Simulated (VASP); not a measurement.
Level of theory: HSE06 screened hybrid, VASP's PBE PAW potentials (set 64) (plane waves; VASP 6.6.1).

VASP input:

### KPOINTS
```
Automatic mesh
0
gamma
  1 1 1
```

**POSCAR**
```
InGe63
1
   11.5673955220     0.0000000000     0.0000000000
    0.0000000000    11.5673955220     0.0000000000
    0.0000000000     0.0000000000    11.5673955220
Ge In
63 1
Direct
  0.5000656524   0.0001300218   0.0002014489
  0.6257328126   0.1240219112   0.1242738188
  0.7498220823   0.2500498396   0.9997870048
  0.8760290079   0.3741782485   0.1240484325
  0.7497781226   0.9994883408   0.2503398215
  0.8760922201   0.1239432113   0.3741684768
  0.0000052797   0.0000214764   0.9999837483
  0.1247319547   0.1247372799   0.1247111336
  0.2504107123   0.2502493167   0.0006563210
  0.3759394744   0.3757352867   0.1246656313
  0.4999675804   0.4999275437   0.0000924581
  0.6242610532   0.6242658299   0.1242540271
  0.7498109136   0.7498527145   0.0003831491
  0.8752886548   0.8752817747   0.1247190494
  0.2503994634   0.0007405748   0.2503984383
  0.3759629091   0.1247960966   0.3758469513
  0.4999446790   0.2487278889   0.2486773984
  0.6324550492   0.3685538364   0.3683313522
  0.7519101963   0.5008172692   0.2482045133
  0.8755617349   0.6243929192   0.3759009769
  0.5000010562   0.0000523640   0.4999199788
  0.6241726584   0.1244765527   0.6241445278
  0.7519031276   0.2482491974   0.5005891174
  0.8758300964   0.3756569580   0.6242758053
  0.7496979101   0.0005090046   0.7496659412
  0.8752605995   0.1246612633   0.8752582879
  0.9999690458   0.5000313708   0.0003293912
  0.1239880490   0.6257325676   0.1241297052
  0.2500866603   0.7499522834   0.9998346230
  0.3742050755   0.8762363533   0.1240099206
  0.0005911718   0.2503015161   0.2503145619
  0.1245878088   0.3758421407   0.3757611032
  0.2484073116   0.4996166857   0.2483176684
  0.3679589854   0.6326276579   0.3677701442
  0.5007835881   0.7520163149   0.2480381954
  0.6243569810   0.8754673162   0.3759519196
  0.9999144032   0.9999616806   0.5000482352
  0.1239982994   0.1238750941   0.6257057096
  0.2483258156   0.2484471696   0.4997647045
  0.3668733710   0.3677975751   0.6335636017
  0.6321924436   0.6318300695   0.6331248063
  0.7514459766   0.7513701683   0.4999272434
  0.8758496569   0.8760135851   0.6256676326
  0.2502148474   0.9995595140   0.7497738410
  0.3742109067   0.1238614845   0.8761272858
  0.5005426597   0.2481733110   0.7519789040
  0.6242995998   0.3755957549   0.8758410907
  0.7521508254   0.4991151462   0.7522211939
  0.8762271177   0.6258288388   0.8761763580
  0.9996147368   0.7498380461   0.2503123727
  0.1239474099   0.8762506615   0.3741816951
  0.0000382001   0.5000021796   0.4999064144
  0.1242395578   0.6244340972   0.6241172551
  0.2481347530   0.7520398398   0.5005706316
  0.3758160744   0.8756494091   0.6242570514
  0.9996908063   0.2500528679   0.7498353307
  0.1236917054   0.3740890403   0.8764253225
  0.2475624721   0.5010743240   0.7524694070
  0.3757055737   0.6244390874   0.8759204165
  0.4994125501   0.7519317081   0.7520760458
  0.6258071680   0.8762568763   0.8761552804
  0.0003141429   0.7499221772   0.7497144090
  0.1246962747   0.8752786508   0.8752398704
  0.4989599733   0.4998727154   0.5012178478
```

**INCAR**
```
SYSTEM=InGe63
PREC=Normal; ENCUT=400; LREAL=Auto
LASPH=.TRUE.; ISYM=0; NELECT=256.0
EDIFF=1E-5; NELM=50; NELMIN=4
ALGO=Normal; LMAXMIX=4
ISMEAR=0; SIGMA=0.05
GGA=PE; LHFCALC=.TRUE.; AEXX=0.25
HFSCREEN=0.2; PRECFOCK=Fast
ISIF=0
LWAVE=.FALSE.; LCHARG=.FALSE.
```

POTCAR, in this order: Ge In (PBE.64 set). Program: vasp_gam. Read from the step before: WAVECAR.

Output

File OUTCAR:
```
 ion  position               nearest neighbor table
   1  0.500  0.000  0.000-  30 2.49   2 2.50  61 2.50  45 2.50
   2  0.626  0.124  0.124-   1 2.50   3 2.50   5 2.50  17 2.50
   3  0.750  0.250  1.000-   4 2.50   2 2.50  47 2.50  26 2.51
   4  0.876  0.374  0.124-  27 2.49   3 2.50  31 2.50  19 2.50
   5  0.750  0.999  0.250-   6 2.50   2 2.50  36 2.50  14 2.51
   6  0.876  0.124  0.374-  37 2.50   5 2.50  31 2.50  23 2.50
   7  0.000  0.000  1.000-  26 2.50   8 2.50  63 2.50  14 2.50
   8  0.125  0.125  0.125-   7 2.50   9 2.51  31 2.51  15 2.51
   9  0.250  0.250  0.001-  45 2.50  57 2.50  10 2.50   8 2.51
  10  0.376  0.376  0.125-  11 2.49   9 2.50  17 2.50  33 2.51
  11  0.500  0.500  0.000-  12 2.49  10 2.49  47 2.49  59 2.49
  12  0.624  0.624  0.124-  11 2.49  13 2.50  35 2.50  19 2.51
  13  0.750  0.750  0.000-  61 2.50  49 2.50  12 2.50  14 2.51
  14  0.875  0.875  0.125-   7 2.50  13 2.51   5 2.51  50 2.51
  15  0.250  0.001  0.250-  30 2.50  51 2.50  16 2.50   8 2.51
  16  0.376  0.125  0.376-  21 2.49  15 2.50  17 2.51  39 2.51
  17  0.500  0.249  0.249-  18 2.49   2 2.50  10 2.50  16 2.51
  18  0.632  0.369  0.368-  19 2.49  23 2.49  17 2.49  64 2.66
  19  0.752  0.501  0.248-  18 2.49   4 2.50  20 2.50  12 2.51
  20  0.876  0.624  0.376-  52 2.49  19 2.50  50 2.51  42 2.51
  21  0.500  0.000  0.500-  22 2.49  16 2.49  36 2.49  55 2.49
  22  0.624  0.124  0.624-  21 2.49  25 2.50  23 2.51  46 2.51
  23  0.752  0.248  0.501-  18 2.49   6 2.50  24 2.50  22 2.51
  24  0.876  0.376  0.624-  52 2.49  56 2.50  23 2.50  48 2.51
...
```

OSZICAR:
```
       N       E                     dE             d eps       ncg     rms          rms(c)
DAV:   1    -0.326806318699E+03   -0.32681E+03   -0.22400E+01   322   0.115E+01    0.720E+00
DAV:   2    -0.327518548583E+03   -0.71223E+00   -0.77108E-01   355   0.125E+00    0.482E+00
DAV:   3    -0.327475945578E+03    0.42603E-01   -0.16058E-01   355   0.576E-01    0.294E+00
DAV:   4    -0.327461334197E+03    0.14611E-01   -0.46304E-02   363   0.348E-01    0.183E+00
DAV:   5    -0.327461265167E+03    0.69031E-04   -0.17528E-02   363   0.254E-01    0.120E+00
DAV:   6    -0.327461409845E+03   -0.14468E-03   -0.18912E-02   339   0.276E-01    0.782E-01
DAV:   7    -0.327456863243E+03    0.45466E-02   -0.16597E-02   355   0.247E-01    0.469E-01
DAV:   8    -0.327454597924E+03    0.22653E-02   -0.75313E-03   347   0.156E-01    0.296E-01
DAV:   9    -0.327454411349E+03    0.18658E-03   -0.12759E-03   355   0.659E-02    0.189E-01
DAV:  10    -0.327454865457E+03   -0.45411E-03   -0.41763E-04   355   0.367E-02    0.136E-01
DAV:  11    -0.327455485755E+03   -0.62030E-03   -0.52483E-04   339   0.416E-02    0.117E-01
DAV:  12    -0.327456102282E+03   -0.61653E-03   -0.74216E-04   355   0.488E-02    0.114E-01
DAV:  13    -0.327456629106E+03   -0.52682E-03   -0.80223E-04   340   0.512E-02    0.113E-01
DAV:  14    -0.327457017688E+03   -0.38858E-03   -0.76599E-04   356   0.511E-02    0.110E-01
DAV:  15    -0.327457259995E+03   -0.24231E-03   -0.70492E-04   356   0.498E-02    0.103E-01
DAV:  16    -0.327457380001E+03   -0.12001E-03   -0.61555E-04   396   0.470E-02    0.934E-02
DAV:  17    -0.327457416201E+03   -0.36201E-04   -0.49722E-04   364   0.426E-02    0.814E-02
DAV:  18    -0.327457406272E+03    0.99294E-05   -0.37331E-04   380   0.369E-02    0.686E-02
DAV:  19    -0.327457377790E+03    0.28482E-04   -0.25033E-04   372   0.303E-02    0.559E-02
DAV:  20    -0.327457347596E+03    0.30194E-04   -0.15531E-04   372   0.239E-02    0.445E-02
DAV:  21    -0.327457324237E+03    0.23360E-04   -0.88076E-05   339   0.182E-02    0.343E-02
DAV:  22    -0.327457311054E+03    0.13182E-04   -0.48204E-05   339   0.134E-02    0.264E-02
DAV:  23    -0.327457308178E+03    0.28766E-05   -0.22841E-05   235   0.969E-03
   1 F= -.32745731E+03 E0= -.32744908E+03  d E =-.164613E-01
```

File OUTCAR:
```
------------------------ aborting loop because EDIFF is reached ----------------------------------------
  volume of cell :     1547.77
      direct lattice vectors                 reciprocal lattice vectors
    11.567395522  0.000000000  0.000000000     0.086449884  0.000000000  0.000000000
     0.000000000 11.567395522  0.000000000     0.000000000  0.086449884  0.000000000
     0.000000000  0.000000000 11.567395522     0.000000000  0.000000000  0.086449884
 POSITION                                       TOTAL-FORCE (eV/Angst)
 -----------------------------------------------------------------------------------
      5.78446      0.00150      0.00233        -0.000101      0.087010     -0.000554
      7.23810      1.43461      1.43752        -0.162671     -0.068372     -0.016302
      8.67349      2.89243     11.56493         0.024506      0.026378      0.030675
     10.13337      4.32827      1.43492        -0.017535      0.048546      0.029163
      8.67298     11.56148      2.89578         0.052237      0.091655     -0.042315
     10.13411      1.43370      4.32815         0.013932     -0.058021      0.168291
      0.00006      0.00025     11.56721        -0.000647      0.059977      0.000362
      1.44282      1.44289      1.44258         0.085818      0.014503      0.088964
      2.89660      2.89473      0.00759        -0.030788      0.055304     -0.030288
      4.34864      4.34628      1.44206        -0.089135     -0.125575      0.061999
      5.78332      5.78286      0.00107         0.005296      0.046528     -0.005727
      7.22107      7.22113      1.43730         0.099320      0.041910      0.092030
      8.67336      8.67384      0.00443         0.036993      0.115207     -0.025178
     10.12481     10.12473      1.44267        -0.067422     -0.136600      0.071424
      2.89647      0.00857      2.89646        -0.060833      0.045320     -0.022206
      4.34891      1.44357      4.34757        -0.099854      0.012151     -0.092011
      5.78306      2.87713      2.87655         0.305400      0.041839     -0.031153
      7.31586      4.26321      4.26063        -0.311411      0.144253      0.294853
      8.69764      5.79315      2.87108        -0.010917     -0.155592      0.011657
     10.12797      7.22260      4.34820        -0.083788      0.032955     -0.095993
      5.78371      0.00061      5.78277         0.003667      0.052491      0.001122
      7.22005      1.43987      7.21973         0.100065      0.018725      0.101829
      8.69756      2.87160      5.79051         0.021382      0.061773     -0.304076
     10.13107      4.34537      7.22125        -0.069911     -0.131347      0.087806
      8.67205      0.00589      8.67168         0.019430      0.046591      0.057007
     10.12449      1.44201     10.12446        -0.083978      0.012847     -0.077915
     11.56704      5.78406      0.00381        -0.008977      0.147368     -0.003656
      1.43422      7.23810      1.43586         0.035181     -0.304355      0.000443
      2.89285      8.67499     11.56548        -0.032300      0.073950      0.016967
      4.32858     10.13577      1.43447         0.228723     -0.113008      0.029706
      0.00684      2.89534      2.89549        -0.031711      0.023800     -0.024248
      1.44116      4.34751      4.34658         0.102297     -0.158661     -0.105603
      2.87343      5.77926      2.87239        -0.051513      0.395255     -0.073832
      4.25633      7.31785      4.25414         0.301511     -0.391931      0.272288
      5.79276      8.69887      2.86916        -0.322310      0.107336     -0.047471
      7.22218     10.12688      4.34878         0.106340     -0.162670     -0.112141
     11.56641     11.56695      5.78426        -0.007299      0.091981     -0.015446
      1.43434      1.43291      7.23779         0.022400     -0.062660     -0.224673
      2.87248      2.87389      5.78098        -0.070534     -0.010281      0.319324
      4.24377      4.25446      7.32868         0.207778      0.005161     -0.209763
      7.31282      7.30863      7.32361        -0.285577     -0.390182     -0.320844
      8.69227      8.69140      5.78286         0.063910      0.124336      0.295996
     10.13130     10.13320      7.23734        -0.021399     -0.114875     -0.210152
      2.89433     11.56230      8.67293        -0.008575      0.082127      0.012938
      4.32865      1.43275     10.13451         0.236357     -0.056931     -0.022055
      5.78997      2.87072      8.69844        -0.331450     -0.000563      0.062126
      7.22152      4.34466     10.13120         0.113476     -0.160974     -0.101823
      8.70043      5.77346      8.70124         0.065474      0.398709      0.044063
     10.13567      7.23921     10.13508         0.000177     -0.308023     -0.036115
     11.56294      8.67367      2.89546         0.018770      0.120180     -0.032717
      1.43375     10.13594      4.32831         0.021151     -0.069654      0.228383
      0.00044      5.78372      5.78262        -0.002001      0.042450      0.001598
      1.43713      7.22308      7.21941         0.092339      0.035783      0.102846
      2.87027      8.69914      5.79030        -0.080350      0.161355     -0.332554
      4.34721     10.12898      7.22103        -0.085285     -0.131040      0.084702
     11.56382      2.89246      8.67364         0.028143      0.062834      0.027063
      1.43079      4.32724     10.13796         0.023678      0.118102     -0.008973
      2.86365      5.79612      8.70411        -0.072367     -0.193562      0.073489
      4.34593      7.22313     10.13212        -0.100675      0.036636     -0.087934
      5.77690      8.69789      8.69956         0.333727      0.166799      0.091494
      7.23896     10.13601     10.13483        -0.226798     -0.070356     -0.015042
      0.00363      8.67465      8.67224        -0.016441      0.073902      0.032333
      1.44241     10.12469     10.12425         0.098698     -0.168594     -0.096891
      5.77167      5.78223      5.79779        -0.023622      0.219802      0.032714
 -----------------------------------------------------------------------------------
    total drift:                                0.013537     -0.004694      0.051796
  FREE ENERGIE OF THE ION-ELECTRON SYSTEM (eV)
  ---------------------------------------------------
  free  energy   TOTEN  =      -327.4573081778 eV

  energy  without entropy=     -327.4408468312  energy(sigma->0) =     -327.44907750

  exchange ACFDT corr.  =         0.00000000  see jH, gK, PRB 81, 115126
```
(Selected blocks of OUTCAR.)

The cell is charged, with a uniform compensating background. The supercell is sampled at Γ alone, which is coarse: total energies, pressure and levels can be off, energies of defects by several tenths of an eV.

The cell is a supercell with a defect, built from Ge (diamond): In_Ge, charge -1. The cell's shape comes from a PBE relaxation. The run is not spin-polarised, so no state with unpaired spins was tried. The atoms around In are nearly tetrahedral, yet the force on In is 0.22 eV/Å along y and only about 0.03 along x and z: the electron density has ended less symmetric than the atoms, so the forces, above all along y, are not reliable.
